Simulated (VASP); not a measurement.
# YMoO3 (Pm-3m) in VASP: single point with r2SCAN

Aim: the single point of YMoO3 with r2SCAN.

Everything below comes from runs of VASP 6.6.1. Logs are shortened: lines on timing, memory, paths and dates and some standing lists are left out, and cuts for length are marked.

### Step 1. The cell of the first run

The structure is cubic, space group Pm-3m (No. 221). The conventional cell has a = 4.261 Å, b = 4.261 Å, c = 4.261 Å, α = 90.00°, β = 90.00°, γ = 90.00°. Within 2.8 Å of Mo (site symmetry m-3m) lie 6 O at 2.13 Å. Within 2.8 Å of O (site symmetry 4/mmm) lie 2 Mo at 2.13 Å. Y (site symmetry m-3m) has 12 O at 3.01 Å and 8 Mo at 3.69 Å within 4.0 Å.

### Step 2. Single point, r2SCAN, collinear spin

POSCAR

```
YMoO3
1.0
    4.2610105000      0.0000000000      0.0000000000
    0.0000000000      4.2610105000      0.0000000000
    0.0000000000      0.0000000000      4.2610105000
Mo O Y
1 3 1
Direct
    0.0000000000      0.0000000000      0.0000000000
    0.5000000000      0.0000000000      0.0000000000
    0.0000000000      0.5000000000      0.0000000000
    0.0000000000      0.0000000000      0.5000000000
    0.5000000000      0.5000000000      0.5000000000
```

INCAR.step1

```
SYSTEM = YMoO3
ALGO = Normal ; EDIFF = 1E-4
ENCUT = 520 ; GGA = PE
ISMEAR = -1 ; ISPIN = 2
LASPH = .True. ; LCHARG = .False.
LMAXMIX = 4 ; LREAL = .False.
LWAVE = .True. ; MAGMOM = 3 0 0 0 0
NBANDS = 34 ; NELM = 150
PREC = Accurate ; SIGMA = 0.1
```

INCAR.step2

```
SYSTEM = YMoO3
ALGO = Normal ; EDIFF = 1E-6
ENCUT = 520 ; ISIF = 2
ISMEAR = -1 ; ISPIN = 2
ISTART = 1 ; LASPH = .True.
LCHARG = .False. ; LMAXMIX = 4
LMIXTAU = .True. ; LORBIT = 11
LREAL = .False. ; LWAVE = .False.
MAGMOM = 3 0 0 0 0 ; METAGGA = R2SCAN
NBANDS = 34 ; NELM = 150
PREC = Accurate ; SIGMA = 0.1
```

KPOINTS

```
Automatic mesh
0
Gamma
  4 4 4
  0.5 0.5 0.5
```

Potentials or basis: VASP PAW PBE potentials, release 64 (Mo_sv, O, Y_sv).

Command:

```bash
$ cat potpaw_PBE.64/Mo_sv/POTCAR potpaw_PBE.64/O/POTCAR potpaw_PBE.64/Y_sv/POTCAR > POTCAR
$ cp INCAR.step1 INCAR
$ mpirun -np 1 vasp_std > vasp.out
$ cp INCAR.step2 INCAR
$ mpirun -np 1 vasp_std > vasp.out
```

OUTCAR:

```text
SYSTEM = YMoO3
   EDIFF = 1E-6
   ENCUT = 520
   ISIF = 2
   ISMEAR = -1
   ISPIN = 2
   ISTART = 1
   LASPH = .True.
   LORBIT = 11
   LREAL = .False.
   METAGGA = R2SCAN
   NELM = 150
   PREC = Accurate

 ion  position               nearest neighbor table
   1  0.000  0.000  0.000-   2 2.13   3 2.13   4 2.13   4 2.13   3 2.13   2 2.13   5 3.69   5 3.69
                             5 3.69   5 3.69   5 3.69   5 3.69   5 3.69   5 3.69
   2  0.500  0.000  0.000-   1 2.13   1 2.13   5 3.01   5 3.01   5 3.01   5 3.01
   3  0.000  0.500  0.000-   1 2.13   1 2.13   5 3.01   5 3.01   5 3.01   5 3.01
   4  0.000  0.000  0.500-   1 2.13   1 2.13   5 3.01   5 3.01   5 3.01   5 3.01
   5  0.500  0.500  0.500-   2 3.01   3 3.01   4 3.01   2 3.01   3 3.01   2 3.01   4 3.01   2 3.01
                             3 3.01   4 3.01   3 3.01   4 3.01   1 3.69   1 3.69   1 3.69   1 3.69

  LATTYP: Found a simple cubic cell.
 ALAT       =     4.2610105000

  Lattice vectors:

 A1 = (   4.2610105000,   0.0000000000,   0.0000000000)
 A2 = (   0.0000000000,   4.2610105000,   0.0000000000)
 A3 = (   0.0000000000,   0.0000000000,   4.2610105000)

Analysis of symmetry for initial positions (statically):
=====================================================================
 Subroutine PRICEL returns:
 Original cell was already a primitive cell.

 Routine SETGRP: Setting up the symmetry group for a
 simple cubic supercell.

 Subroutine GETGRP returns: Found 48 space group operations
 (whereof 48 operations were pure point group operations)
 out of a pool of 48 trial point group operations.

The static configuration has the point symmetry O_h .

Analysis of symmetry for dynamics (positions and initial velocities):
=====================================================================
 Subroutine PRICEL returns:
 Original cell was already a primitive cell.

 Routine SETGRP: Setting up the symmetry group for a
 simple cubic supercell.

 Subroutine GETGRP returns: Found 48 space group operations
 (whereof 48 operations were pure point group operations)
 out of a pool of 48 trial point group operations.

The dynamic configuration has the point symmetry O_h .

Analysis of structural, dynamic, and magnetic symmetry:
=====================================================================
 Subroutine PRICEL returns:
 Original cell was already a primitive cell.
[... 122 lines left out ...]
   LEPSILON=     F    determine dielectric tensor
   LRPA    =     F    only Hartree local field effects (RPA)
 spin polarized calculation
  energy-cutoff  :      520.00
  volume of cell :       77.36
 maximum number of plane-waves:      2100
 NGX is ok and might be reduce to    32
   NGX = 15   NGY = 15   NGZ = 15

 number of electron      42.9999987 magnetization       2.9344092

 Free energy of the ion-electron system (eV)
  ---------------------------------------------------
  ext. energy  EPLUGINS =         0.00000000
  ---------------------------------------------------
  free energy    TOTEN  =       -74.55378852 eV

  energy without entropy =      -74.50219405  energy(sigma->0) =      -74.52799129

 E-fermi :   6.0147     XC(G=0): -10.9600

 val. band max:        5.9090448950   @ k =   0.3750   0.3750   0.3750
 cond. band min:       6.1119659384   @ k =   0.1250   0.1250   0.1250
 fundamental gap:      0.2029210434
 Fermi energy:         6.0147276810

 spin component 1

 k-point     1 :       0.1250    0.1250    0.1250
  band No.  band energies     occupation
      1     -58.6414      1.00000
      2     -41.5042      1.00000
      3     -32.1292      1.00000
      4     -32.1291      1.00000
      5     -32.1291      1.00000
      6     -20.6615      1.00000
[... 133 lines left out ...]
     32      12.5263      0.00000
     33      13.4712      0.00000
 Fermi energy:         6.0147276810

 spin component 2

 k-point     1 :       0.1250    0.1250    0.1250
  band No.  band energies     occupation
      1     -56.7357      1.00000
      2     -41.3842      1.00000
      3     -29.9806      1.00000
      4     -29.9806      1.00000
      5     -29.9805      1.00000
      6     -20.5067      1.00000
[... 133 lines left out ...]
     32      12.8876      0.00000
     33      13.8155      0.00000
 [bands above 33 left out]

------------------------ aborting loop because EDIFF is reached ----------------------------------------

  FORCE on cell =-STRESS in cart. coord.  units (eV):
  Direction    XX          YY          ZZ          XY          YZ          ZX
  --------------------------------------------------------------------------------------
  -------------------------------------------------------------------------------------
  Total      -11.3902221    -11.3902221    -11.3902221      0.0000000     -0.0000000      0.0000000
  in kB     -235.8875175   -235.8875175   -235.8875175      0.0000000     -0.0000000      0.0000000
  external PRESSURE =    -235.8875175 kB  Pullay stress =       0.0000000 kB

 VOLUME and BASIS-vectors are now :
 -----------------------------------------------------------------------------
  energy-cutoff  :      520.00
  volume of cell :       77.36
      direct lattice vectors                 reciprocal lattice vectors
     4.261010500  0.000000000  0.000000000     0.234686115  0.000000000  0.000000000
     0.000000000  4.261010500  0.000000000     0.000000000  0.234686115  0.000000000
     0.000000000  0.000000000  4.261010500     0.000000000  0.000000000  0.234686115

 POSITION                                       TOTAL-FORCE (eV/Angst)
 -----------------------------------------------------------------------------------
      0.00000      0.00000      0.00000         0.000000      0.000000      0.000000
      2.13051      0.00000      0.00000         0.000000      0.000000      0.000000
      0.00000      2.13051      0.00000         0.000000      0.000000      0.000000
      0.00000      0.00000      2.13051         0.000000      0.000000      0.000000
      2.13051      2.13051      2.13051         0.000000      0.000000      0.000000
 -----------------------------------------------------------------------------------
    total drift:                                0.000000      0.000000     -0.000000

  FREE ENERGIE OF THE ION-ELECTRON SYSTEM (eV)
  ---------------------------------------------------
  free  energy   TOTEN  =       -74.5537885211 eV

  energy  without entropy=      -74.5021940526  energy(sigma->0) =      -74.52799129

 total charge

# of ion       s       p       d       f       tot
--------------------------------------------------
    1        2.222   6.162   3.645   0.000  12.028
    2        1.559   3.414   0.000   0.000   4.973
    3        1.559   3.414   0.000   0.000   4.973
    4        1.559   3.414   0.000   0.000   4.973
    5        2.077   6.055   0.547   0.025   8.704
--------------------------------------------------
tot          8.975  22.459   4.192   0.025  35.652

 magnetization (x)

# of ion       s       p       d       f       tot
--------------------------------------------------
    1        0.020   0.017   2.239   0.000   2.276
    2        0.003   0.055   0.000   0.000   0.058
    3        0.003   0.055   0.000   0.000   0.058
    4        0.003   0.055   0.000   0.000   0.058
    5        0.005   0.008   0.164   0.003   0.180
--------------------------------------------------
tot          0.035   0.189   2.403   0.003   2.629
```

OUTCAR.step1:

```text
SYSTEM = YMoO3
   EDIFF = 1E-4
   ENCUT = 520
   GGA = PE
   ISMEAR = -1
   ISPIN = 2
[... 520 lines left out ...]
      0.00000      2.13051      0.00000         0.000000      0.000000      0.000000
      0.00000      0.00000      2.13051         0.000000      0.000000      0.000000
      2.13051      2.13051      2.13051         0.000000      0.000000      0.000000
 -----------------------------------------------------------------------------------
    total drift:                                0.000000      0.000000     -0.000000

  FREE ENERGIE OF THE ION-ELECTRON SYSTEM (eV)
  ---------------------------------------------------
  free  energy   TOTEN  =       -41.3165455751 eV

  energy  without entropy=      -41.1863057938  energy(sigma->0) =      -41.25142568
```

OSZICAR.step1:

```text
N       E                     dE             d eps       ncg     rms          rms(c)
DAV:   1     0.308364415920E+03    0.30836E+03   -0.22906E+04   544   0.125E+03
DAV:   2    -0.315082435390E+02   -0.33987E+03   -0.32607E+03   648   0.343E+02
DAV:   3    -0.493221494102E+02   -0.17814E+02   -0.17487E+02   740   0.733E+01
DAV:   4    -0.497592468473E+02   -0.43710E+00   -0.43443E+00   700   0.888E+00
DAV:   5    -0.497644377636E+02   -0.51909E-02   -0.51889E-02   622   0.919E-01    0.300E+01
DAV:   6    -0.421631242373E+02    0.76013E+01   -0.30956E+01   588   0.355E+01    0.173E+01
DAV:   7    -0.415067464663E+02    0.65638E+00   -0.40962E+00   622   0.126E+01    0.135E+01
DAV:   8    -0.413578550377E+02    0.14889E+00   -0.35908E-01   630   0.338E+00    0.738E+00
DAV:   9    -0.413229793185E+02    0.34876E-01   -0.22523E-01   636   0.274E+00    0.150E+00
DAV:  10    -0.413182029953E+02    0.47763E-02   -0.41828E-02   588   0.103E+00    0.718E-01
DAV:  11    -0.413184256106E+02   -0.22262E-03   -0.19354E-02   584   0.509E-01    0.621E-01
DAV:  12    -0.413166691040E+02    0.17565E-02   -0.99247E-03   598   0.360E-01    0.133E-01
DAV:  13    -0.413165060295E+02    0.16307E-03   -0.59313E-04   648   0.121E-01    0.584E-02
DAV:  14    -0.413165455751E+02   -0.39546E-04   -0.99438E-05   442   0.491E-02
   1 F= -.41316546E+02 E0= -.41251426E+02  d E =-.130240E+00  mag=     1.5282
```

Wall time 3.8 min (1 thread of Oxide Virtual Turin-like, shared host); peak memory 0.2 GiB.

Results:

```
Free energy                                           : -74.5538 eV
Pressure                                              : -23.6 GPa
Band gap on the k mesh                                : 0.20 eV (least direct gap 1.02 eV)
Net moment                                            : 2.93 μB per cell
Site moments                                          : Mo +2.28; O +0.06; Y +0.18 μB
Valence electrons inside the program's atomic spheres : Mo 12.03; O 4.97; Y 8.70
```

Levels at points of the mesh, in eV from the valence-band top:
Spin up:
```csv
k point,band 19,band 20,band 21,band 22,band 23,band 24,band 25,band 26,band 27,band 28
"(0.12, 0.12, 0.12)",-4.04,-4.04,-1.83,-1.70,-1.70,0.20,0.20,0.74,1.69,1.69
```
Spin down:
```tsv
k point	band 18	band 19	band 20	band 21	band 22	band 23
(0.12, 0.12, 0.12)	-3.87	-3.87	-3.81	0.30	0.30	0.58
```

Caveat: the cell stands under tension; semilocal functionals underestimate gaps, and a narrow one can read as zero; the PAW data sets were made with another functional, which shifts forces and pressure a little; a shifted mesh leaves out Γ, where band edges can lie. A k mesh can miss the band edges.
